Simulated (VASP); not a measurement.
# Settings for GeSe: self-consistent run

GeSe, molecule in box, 2 atoms in the cell. RevPBE; PAW potentials Ge_d, Se (PBE set). VASP 6.6.1. The cell is changed on purpose: last atom moved by 0.05 Å along z.

Wanted: energy within 0.5 meV/atom; forces within 0.003 eV/Å.

What the run is for: forces; Accuracy asked: tight.

POSCAR:
```
GeSe
1.0
    9.0000000000      0.0000000000      0.0000000000
    0.0000000000      9.0000000000      0.0000000000
    0.0000000000      0.0000000000     12.0000000000
Ge Se
1 1
Direct
    0.5014444400      0.5023333300      0.4138904600
    0.5014444400      0.5023333300      0.5959428800
```

The series start from Plane-wave cutoff (eV): 400; Precision mode (PREC): Accurate; Electronic threshold (eV): 1e-6; Bands in all (NBANDS): 20; Aspherical gradient terms in the spheres (LASPH): yes; Projection operators (LREAL): Auto, ROPT -0.00025; Electronic algorithm: ALGO=Normal; Support grid and gradient cutoff: ADDGRID=False GGA_COMPAT=False; Density mixing: defaults. Each series keeps the choices made before it, and each single choice may use up half of a tolerance.

## Plane-wave cutoff (eV)

| Plane-wave cutoff (eV) | Energy less reference (meV/atom) | Forces, largest deviation (eV/Å) | SCF iterations | Time (s) |
|---|---|---|---|---|
| 310 | 1.55 | 0.0023 | 25 | 39 |
| 360 | 0.64 | 0.0015 | 25 | 53 |
| 400 | 0.85 | 0.0014 | 25 | 58 |
| 460 | 0.71 | 0.0013 | 25 | 70 |
| 560 (reference) | 0.00 | 0.0000 | 25 | 88 |

## Precision mode (PREC)

| Precision mode (PREC) | Energy less reference (meV/atom) | Forces, largest deviation (eV/Å) | SCF iterations | Time (s) |
|---|---|---|---|---|
| Low | 2.94 | 0.0107 | 25 | 22 |
| SingleN | 2.94 | 0.0107 | 25 | 20 |
| Normal | 0.27 | 0.0035 | 25 | 39 |
| Accurate (reference) | 0.00 | 0.0000 | 25 | 88 |

## Electronic threshold (eV)

| Electronic threshold (eV) | Energy less reference (meV/atom) | Forces, largest deviation (eV/Å) | SCF iterations | Time (s) |
|---|---|---|---|---|
| 0.001 | 2.20 | 0.0234 | 13 | 45 |
| 0.0001 | 0.01 | 0.0000 | 21 | 74 |
| 1e-5 | 0.00 | 0.0000 | 23 | 74 |
| 1e-6 | 0.00 | 0.0000 | 25 | 88 |
| 1e-7 | 0.00 | 0.0000 | 27 | 91 |
| 1e-8 (reference) | 0.00 | 0.0000 | 28 | 89 |

## Bands in all (NBANDS)

| Bands in all (NBANDS) | Energy less reference (meV/atom) | Forces, largest deviation (eV/Å) | SCF iterations | Time (s) |
|---|---|---|---|---|
| 11 | 0.03 | 0.0007 | 20 | 57 |
| 12 | 0.00 | 0.0002 | 21 | 56 |
| 14 | 0.00 | 0.0000 | 21 | 58 |
| 16 | 0.00 | 0.0002 | 21 | 67 |
| 20 | 0.00 | 0.0001 | 21 | 74 |
| 30 (reference) | 0.00 | 0.0000 | 21 | 87 |

## Aspherical gradient terms in the spheres (LASPH)

| Aspherical gradient terms in the spheres (LASPH) | Energy less reference (meV/atom) | Forces, largest deviation (eV/Å) | SCF iterations | Time (s) |
|---|---|---|---|---|
| yes | 0.00 | 0.0000 | 20 | 57 |
| no | 1.13 | 0.0038 | 20 | 61 |

## Projection operators (LREAL)

| Projection operators (LREAL) | Energy less reference (meV/atom) | Forces, largest deviation (eV/Å) | SCF iterations | Time (s) |
|---|---|---|---|---|
| Auto, ROPT -0.005 | 0.54 | 0.0377 | 20 | 64 |
| Auto, ROPT -0.002 | -0.25 | 0.0047 | 20 | 61 |
| Auto, ROPT -0.001 | -0.43 | 0.0008 | 20 | 61 |
| Auto, ROPT -0.0005 | -0.52 | 0.0001 | 20 | 58 |
| Auto, ROPT -0.00025 | -0.49 | 0.0004 | 20 | 57 |
| Auto, ROPT -0.0001 | -0.36 | 0.0001 | 20 | 63 |
| False (reference) | 0.00 | 0.0000 | 20 | 60 |

## Electronic algorithm

| Electronic algorithm | Energy less reference (meV/atom) | Forces, largest deviation (eV/Å) | SCF iterations | Time (s) |
|---|---|---|---|---|
| ALGO=Normal | 0.00 | 0.0000 | 20 | 60 |
| ALGO=Fast | 0.04 | 0.0035 | 20 | 62 |
| ALGO=VeryFast | ran out of time | ran out of time | 117 | 404 |
| ALGO=All ISEARCH=1 | -0.03 | 0.0017 | 18 | 52 |
| ALGO=All ISEARCH=0 | -0.03 | 0.0017 | 18 | 48 |
| ALGO=Damped TIME=0.4 | -0.02 | 0.0029 | 26 | 53 |
| ALGO=Damped TIME=0.1 | 0.01 | 0.0026 | 45 | 94 |

## Question

The rows run from the loosest to the tightest. For each series: choose the loosest value from which every tighter one stays within half of the tolerance; for a choice without an order, such as the algorithm, keep the first row unless others stay within half of the tolerance and are at least 30 % faster, and then take the fastest.

## Answer

- Plane-wave cutoff (eV): 560, the tightest run, since the next looser one already misses (convergence isn't shown beyond it)
- Precision mode (PREC): Accurate, the last of the list; the one before it already misses
- Electronic threshold (eV): 0.0001
- Bands in all (NBANDS): 11
- Aspherical gradient terms in the spheres (LASPH): yes
- Projection operators (LREAL): False, the last of the list; the one before it already misses
- Electronic algorithm: ALGO=Normal

## All choices together

| Input | Energy less reference (meV/atom) | Forces, largest deviation (eV/Å) | Time (s) |
|---|---|---|---|
| the program's defaults (naive) | 9.05 | 0.1157 | 10 |
| chosen settings | 0.04 | 0.0010 | 60 |
| reference settings throughout | 0.00 | 0.0000 | 90 |

The chosen settings stay within the tolerance of the reference run, but the reference itself isn't shown to be converged in: Plane-wave cutoff (eV).

Values of the reference run: Forces: 0.000, 0.000, 0.379, 0.000, 0.000, -0.379 eV/Å.

## The input

INCAR:
```
GGA = RE
ISMEAR = 0
SIGMA = 0.03
LWAVE = F
LCHARG = F
ISIF = 0
PREC = Accurate
LASPH = T
LREAL = F
ALGO = Normal
EDIFF = 1E-4
NELM = 120
GGA_COMPAT = F
ENCUT = 560
EFERMI = MIDGAP
NELMDL = -8
NBANDS = 11
ADDGRID = F
```

KPOINTS:
```
k-points
0
Gamma
  1 1 1
```

Commands:
```
cat potpaw_PBE.64/Ge_d/POTCAR potpaw_PBE.64/Se/POTCAR > POTCAR
mpirun -np 1 vasp_gam > vasp.out
```

The chosen input took VASP 6.6.1 60 s on 1 core (Intel Xeon Platinum 8488C (Sapphire Rapids)), a shared host.

## An input that fails: too few electronic steps

The electronic loop stops at its limit of 6 steps.

Changed tags against the starting input:
```
- NELM = 120
+ NELM = 6
```
